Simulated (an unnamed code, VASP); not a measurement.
# MoI: VASP beside the unnamed code

```
Mo I
1.0
     0.00000    3.17885    3.17885
     3.17885    0.00000    3.17885
     3.17885    3.17885    0.00000
Mo I
1 1
Direct
  0.00000 0.00000 0.00000
  0.75000 0.75000 0.75000
```

The cell was built by a generator and needn't be a form met in nature.

Alike in both runs: task relaxation of cell and atoms; functional LDA; k mesh 5 × 5 × 5; occupations fermi-dirac, width 0.05 eV; spin-orbit coupling, no magnetisation.

|  | VASP | unnamed code |
| --- | --- | --- |
| version | VASP 6.6.1 | unnamed code |
| potentials or method | VASP PAW LDA potentials, release 64 (Mo_sv, I) | unnamed-code PAW |
| plane-wave cutoff (eV) | 600 | 420 |
| valence electrons in the cell | 21 | 31 |

The unnamed code gave:

```
gap on the k mesh at the Fermi level, each at its own relaxed structure (eV) : none
relaxed volume (Å³/atom)                                                     : 26.51
relaxed cell length with the largest relative difference (Å)                 : 4.217
energy change over the relaxation (meV/atom)                                 : -242
```

Q: Which values does VASP return?

A: gap on the k mesh at the Fermi level, each at its own relaxed structure (eV): none; relaxed volume (Å³/atom): 26.52; relaxed cell length with the largest relative difference (Å): 4.217; energy change over the relaxation (meV/atom): -240.

A gap of «none» marks a metal or a gap that the smearing closes. The two sets of potentials don't hold the same shells in valence.

Caveats: the volume moved by over 15 %; the plane-wave basis is chosen anew once the cell has moved, so the energies of steps on either side of that aren't comparable (unnamed code); the PAW data sets come from PBE, with cores solved anew for the run's functional, which leaves a small shift of forces and pressure (unnamed code).

How long it took:

- unnamed code: 23 s of wall time on 2 threads of an Arm Neoverse V2, started by `dft run input.yaml --threads 2 --pin off --max-ram 5632MiB --backend cpu --events-out ev --progress --plain --runs-dir out`.

Each run was timed once on a host shared with other jobs, which can slow it. The unnamed code's time covers its whole relaxation, of 6 steps. The unnamed code was a development build. These times show the scale of the cost.
